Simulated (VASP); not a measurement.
Calculation: r2SCAN meta-GGA, VASP's PBE PAW potentials (set 64) (plane waves; VASP).

The input files of a VASP run:

KPOINTS_OPT:
```
k-points along high-symmetry lines
6
Line-mode
Reciprocal
  0.000000   0.000000   0.000000 ! GAMMA
  0.500000   0.000000   0.000000 ! M

  0.500000   0.000000   0.000000 ! M
  0.333333   0.333333   0.000000 ! K

  0.333333   0.333333   0.000000 ! K
  0.000000   0.000000   0.000000 ! GAMMA

  0.000000   0.000000   0.000000 ! GAMMA
  0.000000   0.000000   0.500000 ! A

  0.000000   0.000000   0.500000 ! A
  0.500000   0.000000   0.500000 ! L

  0.500000   0.000000   0.500000 ! L
  0.333333   0.333333   0.500000 ! H

  0.333333   0.333333   0.500000 ! H
  0.000000   0.000000   0.500000 ! A

  0.500000   0.000000   0.500000 ! L
  0.500000   0.000000   0.000000 ! M

  0.333333   0.333333   0.500000 ! H
  0.333333   0.333333   0.000000 ! K
```

**INCAR**
```
SYSTEM = Co3Ge2
PREC = Accurate; ENCUT = 400; LREAL = F
LASPH = T
EDIFF = 1E-7; NELM = 100; ALGO = Normal
LMAXMIX = 4; LMIXTAU = T
ISMEAR = -5
METAGGA = R2SCAN
ISPIN = 2
ISIF = 2
LWAVE = F; LCHARG = F; LORBIT = 11
NEDOS = 601
```

KPOINTS:
```
kpoints
0
gamma
10 10 7
0 0 0
```

File POSCAR:
```
Co3Ge2
3.8964750
  1.0000000460   0.0000000000   0.0000000000
 -0.5000000230   0.8660255622   0.0000000000
  0.0000000000   0.0000000000   1.2400729264
Co Ge
3 2
direct
  0.6666670000   0.3333330000   0.2418847415
  0.6666670000   0.3333330000   0.7581152585
  0.0000000000   0.0000000000   0.5000000000
  0.0000000000   0.0000000000   0.0000000000
  0.3333330000   0.6666670000   0.5000000000
```

POTCAR, in this order: Co Ge_d (PBE.64 set). Program: vasp_std. The INCAR's line for the spin-polarised start is left out here.

The resulting files:

OSZICAR:
```
       N       E                     dE             d eps       ncg     rms          rms(c)
DAV:   1     0.398802185582E+03    0.39880E+03   -0.21643E+04  8484   0.357E+03
DAV:   2    -0.376540194560E+01   -0.40257E+03   -0.39022E+03  7616   0.683E+02
DAV:   3    -0.746656649723E+02   -0.70900E+02   -0.68982E+02  7636   0.210E+02
DAV:   4    -0.779949083038E+02   -0.33292E+01   -0.33014E+01  8842   0.556E+01
DAV:   5    -0.780720115798E+02   -0.77103E-01   -0.77006E-01  8942   0.800E+00    0.224E+01
DAV:   6    -0.792890932783E+02   -0.12171E+01   -0.87264E+01  8082   0.124E+02    0.402E+01
DAV:   7    -0.711670264108E+02    0.81221E+01   -0.65575E+01  8088   0.108E+02    0.184E+01
DAV:   8    -0.671108925635E+02    0.40561E+01   -0.12141E+01  8660   0.610E+01    0.353E+00
DAV:   9    -0.674611518441E+02   -0.35026E+00   -0.33353E+00 10148   0.204E+01    0.328E+00
DAV:  10    -0.674214184965E+02    0.39733E-01   -0.48929E-01  8354   0.101E+01    0.165E+00
DAV:  11    -0.674230713620E+02   -0.16529E-02   -0.12003E-01  9116   0.462E+00    0.672E-01
DAV:  12    -0.674276202712E+02   -0.45489E-02   -0.33193E-02  9414   0.172E+00    0.397E-01
DAV:  13    -0.674300057341E+02   -0.23855E-02   -0.12770E-02 10608   0.961E-01    0.298E-01
DAV:  14    -0.674305832896E+02   -0.57756E-03   -0.36990E-03  8962   0.762E-01    0.147E-01
DAV:  15    -0.674307938875E+02   -0.21060E-03   -0.11386E-03  9270   0.297E-01    0.878E-02
DAV:  16    -0.674308524338E+02   -0.58546E-04   -0.46769E-04  9640   0.165E-01    0.603E-02
DAV:  17    -0.674308269093E+02    0.25524E-04   -0.25178E-04  9914   0.146E-01    0.426E-02
DAV:  18    -0.674307939379E+02    0.32971E-04   -0.10182E-04 10320   0.968E-02    0.229E-02
DAV:  19    -0.674307822986E+02    0.11639E-04   -0.20012E-05  9604   0.410E-02    0.138E-02
DAV:  20    -0.674307756841E+02    0.66144E-05   -0.65965E-06  9934   0.302E-02    0.383E-03
DAV:  21    -0.674307740236E+02    0.16605E-05   -0.13734E-06  7930   0.104E-02    0.152E-03
DAV:  22    -0.674307753277E+02   -0.13040E-05   -0.28291E-07  4800   0.629E-03    0.752E-04
DAV:  23    -0.674307756681E+02   -0.34040E-06   -0.55699E-08  3898   0.198E-03    0.549E-04
DAV:  24    -0.674307754343E+02    0.23378E-06   -0.20861E-08  3870   0.184E-03    0.239E-04
DAV:  25    -0.674307753254E+02    0.10891E-06   -0.49557E-09  3860   0.690E-04    0.133E-04
DAV:  26    -0.674307753172E+02    0.82291E-08   -0.17366E-09  3854   0.357E-04
   1 F= -.67430775E+02 E0= -.67430775E+02  d E =0.000000E+00  mag=     2.8486
       N       E                     dE             ncg
```

**OUTCAR**
```
------------------------ aborting loop because EDIFF is reached ----------------------------------------
  FORCE on cell =-STRESS in cart. coord.  units (eV):
  Direction    XX          YY          ZZ          XY          YZ          ZX
  --------------------------------------------------------------------------------------
  Total        0.0695943      0.0695943      0.0910328      0.0000000      0.0000000      0.0000000
  in kB        1.7550552      1.7550557      2.2956981      0.0000000      0.0000000      0.0000000
  external PRESSURE =       1.9352697 kB  Pullay stress =       0.0000000 kB
  volume of cell :       63.53
      direct lattice vectors                 reciprocal lattice vectors
     3.896475179  0.000000000  0.000000000     0.256642210  0.148172429  0.000000000
    -1.948237589  3.374446952  0.000000000     0.000000000  0.296344857  0.000000000
     0.000000000  0.000000000  4.831913156     0.000000000  0.000000000  0.206957362
 POSITION                                       TOTAL-FORCE (eV/Angst)
 -----------------------------------------------------------------------------------
      1.94824      1.12481      1.16877        -0.000000     -0.000000      0.034339
      1.94824      1.12481      3.66315        -0.000000     -0.000000     -0.034339
      0.00000      0.00000      2.41596        -0.000000      0.000000      0.000000
      0.00000      0.00000      0.00000         0.000000     -0.000000      0.000000
     -0.00000      2.24963      2.41596         0.000000     -0.000000      0.000000
 -----------------------------------------------------------------------------------
    total drift:                                0.000708     -0.000410      0.000000
  FREE ENERGIE OF THE ION-ELECTRON SYSTEM (eV)
  ---------------------------------------------------
  free  energy   TOTEN  =       -67.4307753172 eV

  energy  without entropy=      -67.4307753172  energy(sigma->0) =      -67.43077532

 total charge

# of ion       s       p       d       tot
------------------------------------------
    1        0.445   0.530   7.354   8.329
    2        0.445   0.530   7.354   8.329
    3        0.494   0.662   7.548   8.704
    4        1.077   1.229  10.089  12.395
    5        1.106   1.312  10.137  12.554
--------------------------------------------------
tot          3.568   4.262  42.481  50.312

 magnetization (x)

# of ion       s       p       d       tot
------------------------------------------
    1        0.007  -0.004   1.272   1.275
    2        0.007  -0.004   1.272   1.275
    3       -0.005  -0.031   0.591   0.555
    4       -0.004  -0.040  -0.015  -0.059
    5       -0.001  -0.056  -0.013  -0.070
--------------------------------------------------
tot          0.004  -0.135   3.107   2.976
```
(Selected blocks of OUTCAR.)

The run has a spin-polarised start. For a metal the tetrahedron method with Blöchl corrections gives inexact stress and forces.

The structure comes from a computed database's Co3Ge2 entry (P-6m2); how it stands against other phases isn't given here. It was relaxed first.
